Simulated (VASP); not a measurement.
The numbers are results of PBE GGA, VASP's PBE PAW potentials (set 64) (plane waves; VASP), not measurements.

A VASP calculation is set up with these files.

**INCAR**
```
ALGO = Normal
EDIFF = 1E-6
EDIFFG = -0.02
ENCUT = 500
GGA = PE
IBRION = 2
ISIF = 3
ISMEAR = 1
LASPH = T
LCHARG = F
LMAXMIX = 4
LREAL = F
LWAVE = F
NELM = 100
NSW = 40
PREC = Accurate
PSTRESS = 450
SIGMA = 0.1
SYSTEM = ZrS2
```

### KPOINTS
```
Automatic
0
gamma
 11 11 6
```

**POSCAR**
```
ZrS2
1.0
  1.5936108233  -2.7602160477   0.0000000000
  1.5936108233   2.7602160477   0.0000000000
  0.0000000000   0.0000000000   5.0634809185
Zr S
1 2
Cart
  0.0000000000   0.0000000000   0.0000000000
  1.5936108233   0.9200738560   1.5784351253
  1.5936108233  -0.9200738560   3.4850457932
```

POTCAR, in this order: Zr_sv S (PBE.64 set). Program: vasp_std.

### Question
Estimate the energy per atom (σ→0, without the pressure–volume term), band gap (on the k-mesh).

### Answer

```json
{
  "energy per atom (σ→0)": "-6.325 eV/atom",
  "band gap (on the k-mesh)": "none (metal, semimetal or under 0.01 eV)"
}
```

### OSZICAR
```
...
DAV:   7    -0.189796066813E+02    0.64015E-01   -0.10012E+00  3448   0.562E+00    0.377E+00
DAV:   8    -0.189785693234E+02    0.10374E-02   -0.20029E-01  3472   0.259E+00    0.172E+00
DAV:   9    -0.189755971556E+02    0.29722E-02   -0.18285E-02  3896   0.100E+00    0.594E-01
DAV:  10    -0.189754187469E+02    0.17841E-03   -0.27735E-03  3672   0.380E-01    0.165E-01
DAV:  11    -0.189754440540E+02   -0.25307E-04   -0.13678E-04  4040   0.101E-01    0.184E-02
DAV:  12    -0.189754459678E+02   -0.19138E-05   -0.25888E-05  3688   0.316E-02    0.125E-02
DAV:  13    -0.189754456019E+02    0.36590E-06   -0.37354E-06  2784   0.149E-02
   1 F= -.64640300E+01 E0= -.64639399E+01  d E =-.646403E+01
```

The compound is ZrS2 in the 1T layered structure. It was relaxed first under an external pressure of 45 GPa, with the 1T symmetry kept; other high-pressure phases weren't tried. With PSTRESS set, F and E0 in the last line of OSZICAR include the pressure–volume term, so they are enthalpies per cell.
